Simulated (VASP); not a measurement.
Method: HSE06 screened hybrid, VASP's PBE PAW potentials (set 64) (plane waves; VASP).

VASP input:

### INCAR
```
MAGMOM = 1
ALGO = All   ! all-band CG
NUPDOWN = 1
PRECFOCK = Fast
AEXX = 0.25
SYSTEM = Cs atom
ISMEAR = 0   ! Gaussian
ISYM = 0
PREC = Normal
LMAXMIX = 4   ! l cut-off of mixed one-centre charges
LORBIT = 10
LASPH = .TRUE.
LWAVE = .FALSE.
EDIFF = 1E-6   ! SCF stop (eV)
HFSCREEN = 0.2   ! 1/Angstrom
LCHARG = .FALSE.
ISPIN = 2   ! spin-polarised
SIGMA = 0.01   ! width (eV)
LREAL = .FALSE.   ! projection in real space or not
GGA = PE   ! PBE
LHFCALC = .TRUE.
ENCUT = 520
NELM = 200   ! most electronic steps
```

**POSCAR**
```
Cs atom
1
   12.0000000000     0.0000000000     0.0000000000
    0.0000000000    12.5000000000     0.0000000000
    0.0000000000     0.0000000000    13.0000000000
Cs
1
Direct
  0.0000000000   0.0000000000   0.0000000000
```

**KPOINTS**
```
Automatic mesh
0
Gamma
1 1 1
0 0 0
```

POTCAR, in this order: Cs_sv (PBE.64 set). Program: vasp_gam. Read from the step before: WAVECAR.

The resulting files:

File OSZICAR:
```
       N       E                     dE             d eps       ncg     rms           ort
SDA:   1    -0.236491486436E+00   -0.23649E+00    0.00000E+00     9   0.656E-01   0.000E+00
CGA:   2    -0.262461153553E+00   -0.25970E-01   -0.26034E-01     9   0.280E-01  -0.270E-03
CGA:   3    -0.267658900644E+00   -0.51977E-02   -0.51950E-02     9   0.518E-02  -0.105E-03
CGA:   4    -0.268524513032E+00   -0.86561E-03   -0.86482E-03     9   0.984E-03  -0.173E-04
CGA:   5    -0.268777614634E+00   -0.25310E-03   -0.25346E-03     9   0.445E-03  -0.972E-05
CGA:   6    -0.268909611182E+00   -0.13200E-03   -0.13206E-03     9   0.236E-03  -0.218E-05
CGA:   7    -0.268970363517E+00   -0.60752E-04   -0.60528E-04     9   0.896E-04   0.635E-05
CGA:   8    -0.268990250239E+00   -0.19887E-04   -0.19933E-04     9   0.236E-04   0.383E-05
CGA:   9    -0.268996062576E+00   -0.58123E-05   -0.58028E-05     9   0.685E-05   0.991E-06
CGA:  10    -0.268997618933E+00   -0.15564E-05   -0.15622E-05     9   0.173E-05   0.660E-06
CGA:  11    -0.268998021226E+00   -0.40229E-06   -0.40572E-06     9   0.449E-06   0.254E-06
   1 F= -.26899802E+00 E0= -.26899802E+00  d E =-.400938E-20  mag=     1.0000
```

File OUTCAR:
```
------------------------ aborting loop because EDIFF is reached ----------------------------------------
  volume of cell :     1950.00
      direct lattice vectors                 reciprocal lattice vectors
    12.000000000  0.000000000  0.000000000     0.083333333  0.000000000  0.000000000
     0.000000000 12.500000000  0.000000000     0.000000000  0.080000000  0.000000000
     0.000000000  0.000000000 13.000000000     0.000000000  0.000000000  0.076923077
 POSITION                                       TOTAL-FORCE (eV/Angst)
 -----------------------------------------------------------------------------------
      0.00000      0.00000      0.00000        -0.000003      0.000002     -0.000004
 -----------------------------------------------------------------------------------
    total drift:                               -0.000003      0.000002     -0.000004
  FREE ENERGIE OF THE ION-ELECTRON SYSTEM (eV)
  ---------------------------------------------------
  free  energy   TOTEN  =        -0.2689980212 eV

  energy  without entropy=       -0.2689980212  energy(sigma->0) =       -0.26899802

  exchange ACFDT corr.  =         0.00000000  see jH, gK, PRB 81, 115126

 total charge

# of ion       s       p       d       tot
------------------------------------------
    1        2.161   4.709   0.000   6.870

 magnetization (x)

# of ion       s       p       d       tot
------------------------------------------
    1        0.030  -0.016   0.000   0.014
```
(Selected blocks of OUTCAR.)

The atom is in its ground state, a doublet with one 6s electron.

The cell is a free atom in a box.
